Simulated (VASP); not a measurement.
# Ag (Silver) with and without spin-orbit coupling, part 2 of 3

What does spin-orbit coupling change in Ag (Silver), and what does it cost? All runs use PBE. Left out of this account: 1 further run (self-consistent run: a reference on another mesh). The start is a cell from a database of measured crystal structures.

VASP 6.6.1, plane waves and PAW; the level of theory is named at each step.

Still holding for the runs below: This run has no spin polarisation. Its electron count is odd, so without a moment it is a metal by construction.

So far. Step 2 (Bands along the symmetry lines (PBE)): There is no gap at this level. Step 3 (Bands along the symmetry lines (PBE + SOC)): There is no gap at this level. Without the coupling there was no gap either. The run took 4.5 times the core time, with 22 spinor bands against 16.

## Step 4: Total and projected DOS (PBE)

This step: PBE; plane waves and PAW (Ag) (VASP 6.6.1).

Here the states are counted by energy and projected on the atoms.

The input, INCAR:

```
SYSTEM = Ag
PREC = Accurate
ENCUT = 400
EDIFF = 1E-06
NELM = 100
ISMEAR = -5
SIGMA = 0.05
LREAL = .FALSE.
ALGO = Normal
GGA = PE
NBANDS = 16
LASPH = .TRUE.
LORBIT = 11
LWAVE = .FALSE.
LCHARG = .FALSE.
KPAR = 2
NEDOS = 2001
```

The input, POSCAR:

```
Ag
1.0
    0.0000000000      2.0427500000      2.0427500000
    2.0427500000      0.0000000000      2.0427500000
    2.0427500000      2.0427500000      0.0000000000
Ag
1
Direct
    0.0000000000      0.0000000000      0.0000000000
```

The input, KPOINTS:

```
Automatic mesh
0
Gamma
14 14 14
0 0 0
```

PAW data sets: Ag (PBE family, release 64).

The run is started by

```console
$ mpirun -np 2 vasp_std
```

The log of the run:

```text
[... set-up lines as in an earlier step ...]
 entering main loop
       N       E                     dE             d eps       ncg     rms          rms(c)
DAV:   1     0.485087403321E+02    0.48509E+02   -0.42432E+03  3416   0.492E+02
DAV:   2    -0.208579139933E+01   -0.50595E+02   -0.47961E+02  4464   0.151E+02
DAV:   3    -0.296116065704E+01   -0.87537E+00   -0.87484E+00  3952   0.199E+01
DAV:   4    -0.296366421339E+01   -0.25036E-02   -0.25034E-02  4368   0.113E+00
DAV:   5    -0.296367985979E+01   -0.15646E-04   -0.15645E-04  3864   0.765E-02    0.523E+00
DAV:   6    -0.271880117691E+01    0.24488E+00   -0.83492E-01  4912   0.655E+00    0.336E+00
DAV:   7    -0.271050044932E+01    0.83007E-02   -0.98778E-03  4800   0.737E-01    0.190E+00
DAV:   8    -0.270754651327E+01    0.29539E-02   -0.63042E-04  4800   0.144E-01    0.114E-01
DAV:   9    -0.270755106720E+01   -0.45539E-05   -0.71081E-06  4152   0.160E-02    0.525E-02
DAV:  10    -0.270755468932E+01   -0.36221E-05   -0.33648E-06  4112   0.130E-02    0.178E-03
DAV:  11    -0.270755448170E+01    0.20762E-06   -0.52782E-08  2544   0.148E-03
   1 F= -.27075545E+01 E0= -.27075545E+01  d E =0.000000E+00
 -----------------------------------------------------------------------------
|                                                                             |
|           W    W    AA    RRRRR   N    N  II  N    N   GGGG   !!!           |
|           W    W   A  A   R    R  NN   N  II  NN   N  G    G  !!!           |
|           W    W  A    A  R    R  N N  N  II  N N  N  G       !!!           |
|           W WW W  AAAAAA  RRRRR   N  N N  II  N  N N  G  GGG   !            |
|           WW  WW  A    A  R   R   N   NN  II  N   NN  G    G                |
|           W    W  A    A  R    R  N    N  II  N    N   GGGG   !!!           |
|                                                                             |
|     Tetrahedron method does not include variations of the Fermi             |
|     occupations, so forces and stress will be inaccurate. We suggest        |
|     using a different smearing scheme ISMEAR = 1 or 2 for metals in         |
|     relaxations.                                                            |
|                                                                             |
 -----------------------------------------------------------------------------
```

Elapsed: 7.4 s, on 2 MPI ranks of Intel Xeon 6975P-C (Granite Rapids), shared host; peak memory 0.25 GiB.

From OUTCAR (step 4):

```text
The static configuration has the point symmetry O_h .

 Found    104 irreducible k-points:

   NELECT =      11.0000    total number of electrons

 E-fermi :   8.4961

 k-point     1 :       0.0000    0.0000    0.0000
  band No.  band energies     occupation
    ...
      2       3.6233      2.00000
      3       3.6233      2.00000
      4       3.6233      2.00000
      5       4.6573      2.00000
      6       4.6573      2.00000
      7      24.4578      0.00000
      8      28.0365      0.00000
      9      28.0365      0.00000
     10      28.0365      0.00000
     11      32.8426      0.00000
    ...

 k-point     2 :       0.0714    0.0000    0.0000
  band No.  band energies     occupation
    ...
      2       3.5875      2.00000
      3       3.6671      2.00000
      4       3.6671      2.00000
      5       4.6411      2.00000
      6       4.6411      2.00000
      7      24.4743      0.00000
      8      26.7724      0.00000
      9      28.1017      0.00000
     10      28.1017      0.00000
     11      32.7690      0.00000
    ...

  Total        0.4421221      0.4421221      0.4421221     -0.0000000     -0.0000000      0.0000000
  in kB       41.5505818     41.5505818     41.5505818     -0.0000000     -0.0000000      0.0000000
  external PRESSURE =      41.5505818 kB  Pullay stress =       0.0000000 kB

 POSITION                                       TOTAL-FORCE (eV/Angst)
 -----------------------------------------------------------------------------------
      0.00000      0.00000      0.00000        -0.000000      0.000000      0.000000
 -----------------------------------------------------------------------------------
    total drift:                                0.000000      0.000000      0.000000

  FREE ENERGIE OF THE ION-ELECTRON SYSTEM (eV)
  ---------------------------------------------------
  free  energy   TOTEN  =        -2.7075544817 eV

  energy  without entropy=       -2.7075544817  energy(sigma->0) =       -2.70755448

 total charge
# of ion       s       p       d       tot
------------------------------------------
    1        0.421   0.300   9.157   9.879

[... 8 parts as in an earlier step ...]

[... 5 further parts left out ...]
```

With tetrahedra the forces and stress of a metal are not exact derivatives of the energy.

This step gave:

* SCF cycles: 11
* bands: 16
* free energy (TOTEN): -2.708 eV
* Fermi energy: 8.496 eV
* pressure: 4.155 GPa
* DOS at the Fermi level: 0.2675 states/eV/cell

The density of states has structure finer than the step of the table below, so its rows give means over 0.5 eV, whole bins alone (the curve runs from -10.1 to 7.90 eV). Peaks (eV: height): total -5.97: 4.09, -4.62: 5.61, -4.02: 3.45, -3.12: 4.71; Ag d -5.97: 3.07, -4.62: 5.01, -4.02: 3.15, -3.12: 4.57; Ag p -4.62: 0.103, -4.24: 0.0904, 1.53: 0.0911, 6.70: 0.0942; Ag s -5.97: 0.294, 4.08: 0.0981, 7.68: 0.113.

States under -10.1 eV and over 7.9 eV are left out. Density of states against energy, zero at the Fermi level; means over each step; values in states/eV/cell:

```csv
energy (eV),total,Ag d,Ag p,Ag s
-8.5,0,0,0,0
-8.0,0.00130,0,5.4e-6,7.2e-4
-7.5,0.0508,4.1e-4,0.00106,0.0272
-7.0,0.106,0.00494,0.00430,0.0523
-6.5,0.607,0.344,0.0133,0.110
-6.0,3.08,2.32,0.0576,0.216
-5.5,2.40,1.98,0.0610,0.0536
-5.0,2.63,2.29,0.0551,0.0382
-4.5,3.39,2.99,0.0776,0.0473
-4.0,3.10,2.81,0.0580,0.0313
-3.5,2.73,2.56,0.0317,0.0249
-3.0,2.61,2.50,0.0188,0.0241
-2.5,0.213,0.124,0.0211,0.0295
-2.0,0.224,0.112,0.0285,0.0354
-1.5,0.222,0.0900,0.0369,0.0381
-1.0,0.238,0.0848,0.0468,0.0403
-0.5,0.263,0.0795,0.0618,0.0414
0.0,0.269,0.0728,0.0700,0.0399
0.5,0.269,0.0694,0.0734,0.0386
1.0,0.269,0.0646,0.0787,0.0361
1.5,0.268,0.0580,0.0857,0.0325
2.0,0.253,0.0534,0.0831,0.0293
2.5,0.236,0.0488,0.0806,0.0255
3.0,0.201,0.0406,0.0708,0.0202
3.5,0.177,0.0364,0.0589,0.0224
4.0,0.314,0.0732,0.0630,0.0864
4.5,0.297,0.0655,0.0575,0.0869
5.0,0.332,0.0669,0.0772,0.0851
5.5,0.311,0.0596,0.0798,0.0723
6.0,0.283,0.0523,0.0763,0.0616
6.5,0.309,0.0546,0.0796,0.0724
7.0,0.350,0.0647,0.0756,0.0967
7.5,0.408,0.0750,0.0917,0.104
```

Of the states within 0.3 eV of the Fermi level, the largest shares in the PAW spheres are Ag d 27 %, Ag p 26 % and Ag s 15 %. The rest lies in smaller channels or between the spheres.

## Step 5: Total and projected DOS (PBE + SOC)

This step: PBE, spin-orbit coupling; plane waves and PAW (Ag) (VASP 6.6.1).

Here the states are counted by energy and projected on the atoms.

Changes to INCAR since step 4:

```diff
@@ -10,4 +10,9 @@
 GGA = PE
-NBANDS = 16
+LNONCOLLINEAR = .TRUE.
+MAGMOM = 0 0 0
+NBANDS = 22
+GGA_COMPAT = .FALSE.
 LASPH = .TRUE.
+LSORBIT = .TRUE.
+LMAXMIX = 4
 LORBIT = 11
```

POSCAR is that of step 4.

KPOINTS is that of step 4.

The run is started by

```console
$ mpirun -np 2 vasp_ncl
```

The log of the run:

```text
[... set-up lines as in an earlier step ...]
 entering main loop
       N       E                     dE             d eps       ncg     rms          rms(c)
DAV:   1     0.573783318930E+02    0.57378E+02   -0.47087E+03  4728   0.787E+02
DAV:   2    -0.171093120713E+01   -0.59089E+02   -0.55181E+02  5272   0.213E+02
DAV:   3    -0.298909371936E+01   -0.12782E+01   -0.12746E+01  5292   0.335E+01
DAV:   4    -0.299379776681E+01   -0.47040E-02   -0.47038E-02  5050   0.210E+00
DAV:   5    -0.299384569068E+01   -0.47924E-04   -0.47924E-04  5248   0.206E-01    0.535E+00
DAV:   6    -0.274595804182E+01    0.24789E+00   -0.45354E-01  4894   0.962E+00    0.343E+00
DAV:   7    -0.273762216017E+01    0.83359E-02   -0.69926E-03  5292   0.105E+00    0.194E+00
DAV:   8    -0.273463900760E+01    0.29832E-02   -0.58367E-04  4998   0.217E-01    0.351E-01
DAV:   9    -0.273464963839E+01   -0.10631E-04   -0.78424E-06  5226   0.221E-02    0.475E-02
DAV:  10    -0.273465619593E+01   -0.65575E-05   -0.14090E-06  5044   0.136E-02    0.288E-02
DAV:  11    -0.273465824689E+01   -0.20510E-05   -0.11849E-06  4746   0.112E-02    0.939E-04
DAV:  12    -0.273465815172E+01    0.95176E-07   -0.16393E-08  2624   0.129E-03
   1 F= -.27346582E+01 E0= -.27346582E+01  d E =0.000000E+00  mag=     0.0000    -0.0000    -0.0000
 [... a notice as in an earlier step ...]
```

Wall time 25 s (2 MPI ranks); peak memory 0.34 GiB; 49 s of CPU time.

OUTCAR, selected parts (step 5):

```text
   NELECT =      11.0000    total number of electrons

 E-fermi :   8.4968

 k-point     1 :       0.0000    0.0000    0.0000
  band No.  band energies     occupation
    ...
      8       3.8346      1.00000
      9       4.7154      1.00000
     10       4.7154      1.00000
     11       4.7154      1.00000
     12       4.7154      1.00000
     13      24.4578      0.00000
     14      24.4578      0.00000
     15      27.7656      0.00000
     16      27.7656      0.00000
     17      28.1546      0.00000
    ...

  Total        0.4295147      0.4295147      0.4295147      0.0000000      0.0000000     -0.0000000
  in kB       40.3657453     40.3657453     40.3657453      0.0000000      0.0000000     -0.0000000
  external PRESSURE =      40.3657453 kB  Pullay stress =       0.0000000 kB

  FREE ENERGIE OF THE ION-ELECTRON SYSTEM (eV)
  ---------------------------------------------------
  free  energy   TOTEN  =        -2.7346581517 eV

  energy  without entropy=       -2.7346581517  energy(sigma->0) =       -2.73465815

 Spin-Orbit-Coupling matrix elements
 Ion:    1  E_soc:     -0.0542892

 magnetization (x)
# of ion       s       p       d       tot
------------------------------------------
    1        0.000  -0.000   0.000  -0.000

 magnetization (z)
# of ion       s       p       d       tot
------------------------------------------
    1        0.000  -0.000   0.000  -0.000

[... 11 parts as in an earlier step ...]

[... 8 further parts left out ...]
```

At this level the cell is under a pressure of 4.0 GPa, so at these settings it is away from equilibrium.

Numbers from this step:

```
SCF cycles             : 12
bands                  : 22
free energy (TOTEN)    : -2.735 eV
Fermi energy           : 8.497 eV
pressure               : 4.037 GPa
DOS at the Fermi level : 0.2683 states/eV/cell
```

On-site spin-orbit energy by atom:

| atom | on-site spin-orbit energy (eV) |
| --- | --- |
| Ag1 | -0.0543 |

The density of states has structure finer than the step of the table below, so its rows give means over 1 eV, whole bins alone (the curve runs from -9.49 to 7.94 eV). Peaks (eV: height): total -5.9: 4.13, -4.5: 4.56, -4.0: 3.82, -3.1: 4.76; Ag d -5.9: 3.16, -4.5: 3.99, -4.0: 3.50, -3.1: 4.60; Ag p -4.8: 0.112, -4.5: 0.115, 1.5: 0.0909, 6.7: 0.0932; Ag s -6.0: 0.29, -4.8: 0.0985, 4.0: 0.099, 7.7: 0.113.

States under -9.5 eV and over 7.9 eV are left out. The density of states by energy, zero at the Fermi level; means over each step; values in states/eV/cell:

```
energy (eV)    total    Ag d     Ag p     Ag s
         -8  0.00964  1.8e-5   1.3e-4  0.00527
         -7    0.119  0.0128  0.00476   0.0537
         -6     2.49    1.90   0.0484    0.161
         -5     2.86    2.48   0.0654   0.0433
         -4     2.83    2.56   0.0539   0.0326
         -3     2.07    1.95   0.0222   0.0252
         -2    0.223   0.113   0.0283   0.0343
         -1    0.240  0.0866   0.0470   0.0399
          0    0.271  0.0741   0.0702   0.0398
          1    0.268  0.0648   0.0788   0.0358
          2    0.256  0.0540   0.0846   0.0291
          3    0.200  0.0408   0.0698   0.0205
          4    0.274  0.0627   0.0584   0.0722
          5    0.321  0.0649   0.0729   0.0837
          6    0.291  0.0538   0.0781   0.0637
          7    0.354  0.0647   0.0807   0.0931
```

The DOS at the Fermi level goes from 0.267 to 0.268 states/eV/cell, a number that is sensitive to the mesh. The run took 3.4 times the core time, with 22 spinor bands against 16. Of the states within 0.3 eV of the Fermi level, the largest shares in the PAW spheres are Ag d 27 %, Ag p 26 % and Ag s 15 %. The rest lies in smaller channels or between the spheres.

## Step 6: Full relaxation (PBE)

This step: PBE; plane waves and PAW (Ag) (VASP 6.6.1).

Last, the cell itself: ISIF = 3 frees volume, shape and positions, first without the coupling.

The input, INCAR:

```
SYSTEM = Ag
PREC = Accurate
ENCUT = 400
EDIFF = 1E-06
NELM = 100
ISMEAR = -1
SIGMA = 0.05
LREAL = .FALSE.
ALGO = Normal
GGA = PE
NBANDS = 11
LASPH = .TRUE.
LORBIT = 11
LWAVE = .FALSE.
LCHARG = .FALSE.
KPAR = 2
IBRION = 2
NSW = 60
ISIF = 3
EDIFFG = -0.01
```

POSCAR is that of step 5.

KPOINTS is that of step 5.

The run is started by

```console
$ mpirun -np 2 vasp_std
```

The log of the run:

```text
[... set-up lines as in an earlier step ...]
 entering main loop
       N       E                     dE             d eps       ncg     rms          rms(c)
DAV:   1     0.402083269648E+02    0.40208E+02   -0.47865E+03  2360   0.722E+02
DAV:   2    -0.243707218959E+01   -0.42645E+02   -0.40663E+02  2540   0.174E+02
DAV:   3    -0.296248534005E+01   -0.52541E+00   -0.52519E+00  2634   0.209E+01
DAV:   4    -0.296398606062E+01   -0.15007E-02   -0.15007E-02  2447   0.117E+00
DAV:   5    -0.296399800698E+01   -0.11946E-04   -0.11948E-04  2633   0.942E-02    0.524E+00
DAV:   6    -0.271909234394E+01    0.24491E+00   -0.10092E+00  2420   0.950E+00    0.338E+00
DAV:   7    -0.271055633456E+01    0.85360E-02   -0.10327E-02  2609   0.979E-01    0.189E+00
DAV:   8    -0.270759736844E+01    0.29590E-02   -0.66900E-04  2457   0.202E-01    0.881E-02
DAV:   9    -0.270760533761E+01   -0.79692E-05   -0.81256E-06  2588   0.229E-02    0.204E-02
DAV:  10    -0.270761094201E+01   -0.56044E-05   -0.38026E-06  2508   0.194E-02    0.665E-03
DAV:  11    -0.270761051543E+01    0.42658E-06   -0.92802E-08  1312   0.278E-03
   1 F= -.27076105E+01 E0= -.27064811E+01  d E =-.270761E+01
 curvature:   0.00 expect dE= 0.000E+00 dE for cont linesearch  0.000E+00
 trial: gam= 0.00000 g(F)=  0.107E-62 g(S)=  0.287E-01 ort = 0.000E+00 (trialstep = 0.100E+01)
 search vector abs. value=  0.287E-01
 bond charge predicted
       N       E                     dE             d eps       ncg     rms          rms(c)
DAV:   1    -0.332267294037E+01   -0.61506E+00   -0.10311E+01  2393   0.348E+01    0.549E+00
DAV:   2    -0.273527642685E+01    0.58740E+00   -0.20569E+00  2363   0.135E+01    0.191E+00
DAV:   3    -0.271707249800E+01    0.18204E-01   -0.49197E-02  2624   0.200E+00    0.135E+00
DAV:   4    -0.271311580993E+01    0.39567E-02   -0.41996E-03  2395   0.552E-01    0.121E-01
DAV:   5    -0.271305254394E+01    0.63266E-04   -0.48870E-04  2572   0.170E-01    0.243E-02
DAV:   6    -0.271305929237E+01   -0.67484E-05   -0.79080E-06  2455   0.270E-02    0.191E-03
DAV:   7    -0.271305923117E+01    0.61197E-07   -0.38758E-07  1372   0.548E-03
   2 F= -.27130592E+01 E0= -.27117763E+01  d E =-.544872E-02
 trial-energy change:   -0.005449  1 .order   -0.006377   -0.028718    0.015964
 step:   0.6132(harm=  0.6427)  dis= 0.00000  next Energy=    -2.716201 (dE=-0.859E-02)
 bond charge predicted
       N       E                     dE             d eps       ncg     rms          rms(c)
DAV:   1    -0.281181517601E+01   -0.98756E-01   -0.15399E+00  2381   0.131E+01    0.200E+00
DAV:   2    -0.271820783099E+01    0.93607E-01   -0.40387E-01  2354   0.584E+00    0.557E-01
DAV:   3    -0.271663136108E+01    0.15765E-02   -0.24010E-03  2555   0.419E-01    0.367E-01
DAV:   4    -0.271614041600E+01    0.49095E-03   -0.72935E-04  2402   0.185E-01    0.302E-02
DAV:   5    -0.271613898138E+01    0.14346E-05   -0.41560E-06  2498   0.170E-02    0.184E-02
DAV:   6    -0.271613958107E+01   -0.59969E-06   -0.65387E-07  2098   0.597E-03
   3 F= -.27161396E+01 E0= -.27148717E+01  d E =-.852907E-02
 curvature:  -0.32 expect dE=-0.535E-06 dE for cont linesearch -0.535E-06
 trial: gam=-0.00758 g(F)=  0.516E-62 g(S)=  0.168E-05 ort = 0.219E-03 (trialstep = 0.923E+00)
 search vector abs. value=  0.198E-09
 reached required accuracy - stopping structural energy minimisation
```

Run time: 13 s. Hardware: 2 MPI ranks; peak memory 0.26 GiB.

From OUTCAR (step 6):

```text
   k-points           NKPTS =    104   k-points in BZ     NKDIM =    104   number of bands    NBANDS=     11

   NELECT =      11.0000    total number of electrons

 E-fermi :   7.8393

 k-point     1 :       0.0000    0.0000    0.0000
  band No.  band energies     occupation
    ...
      2       3.2300      2.00000
      3       3.2300      2.00000
      4       3.2300      2.00000
      5       4.1942      2.00000
      6       4.1942      2.00000
      7      23.8336      0.00000
      8      27.1793      0.00000
      9      27.1793      0.00000
     10      27.1793      0.00000
     11      31.8920      0.00000

  Total        0.0034034      0.0034034      0.0034034      0.0000000      0.0000000     -0.0000000
  in kB        0.3075341      0.3075341      0.3075341      0.0000000      0.0000000     -0.0000000
  external PRESSURE =       0.3075341 kB  Pullay stress =       0.0000000 kB

 POSITION                                       TOTAL-FORCE (eV/Angst)
 -----------------------------------------------------------------------------------
      0.00000      0.00000      0.00000         0.000000      0.000000      0.000000
 -----------------------------------------------------------------------------------
    total drift:                                0.000000      0.000000      0.000000

  FREE ENERGIE OF THE ION-ELECTRON SYSTEM (eV)
  ---------------------------------------------------
  free  energy   TOTEN  =        -2.7161395811 eV

  energy  without entropy=       -2.7136037728  energy(sigma->0) =       -2.71487168

 reached required accuracy - stopping structural energy minimisation

[... 6 parts as in an earlier step ...]

[... 10 further parts left out ...]
```

CONTCAR:

```
Ag
   1.00000000000000
    -0.0000000000000000    2.0696663383000726    2.0696663383000726
     2.0696663383000726    0.0000000000000000    2.0696663383000726
     2.0696663383000726    2.0696663383000726   -0.0000000000000000
  Ag
     1
Direct
     0.0000000000000000    0.0000000000000000    0.0000000000000000
```

The run keeps the 48 symmetry operations of its start, so it cannot find a distortion of lower symmetry.

Step by step:

```
step  energy less that of the first step (eV)  largest force (eV/Å)  pressure (GPa)  volume (Å³)
   1                                   0.0000                0.0000            4.19        17.05
   2                                  -0.0054                0.0000           -2.18        18.17
   3                                  -0.0085                0.0000            0.03        17.73
```

```csv
"conventional cell, symmetrised",before,after,change
a (Å),4.085,4.139,+1.3 %
b (Å),4.085,4.139,+1.3 %
c (Å),4.085,4.139,+1.3 %
volume (Å³/atom),17.05,17.73,+4.0 %
```

Final coordinates:

```cif
data_structure
_symmetry_space_group_name_H-M 'P 1'
_symmetry_Int_Tables_number 1
_cell_length_a 2.9270
_cell_length_b 2.9270
_cell_length_c 2.9270
_cell_angle_alpha 60.000
_cell_angle_beta 60.000
_cell_angle_gamma 60.000
_cell_volume 17.73
loop_
_atom_site_label
_atom_site_type_symbol
_atom_site_fract_x
_atom_site_fract_y
_atom_site_fract_z
_atom_site_occupancy
Ag1 Ag 0.00000 0.00000 0.00000 1
```

This step gave:

| Property | Result |
| --- | --- |
| bands | 11 |
| free energy (TOTEN) | -2.716 eV |
| energy at zero smearing | -2.715 eV |
| Fermi energy | 7.839 eV |
| pressure | 0.03075 GPa |
| SCF cycles over all ionic steps | 24 |

It ends with forces that vanish by symmetry and a pressure of 0.03 GPa.

(Continued in part 3 of 3.)

[Lines on the potential files, build, host, timing and source positions are cut from VASP's logs without a mark.]

[Logs are printed without paths, hosts, clocks, repeated set-up lines and the standing remarks that a program may print on its own settings, such as how far it seeks lower states.]

[Hosts, paths, dates, database ids (printed as entryN), source tags and the programs' standing remarks are cut or masked in the printed files.]

[A measured line is paired with the nearest computed mode of its activity, which favours agreement.]

[In band tables of VASP the shares of atoms and orbitals are scaled to a sum of 1 inside the atoms' spheres.]
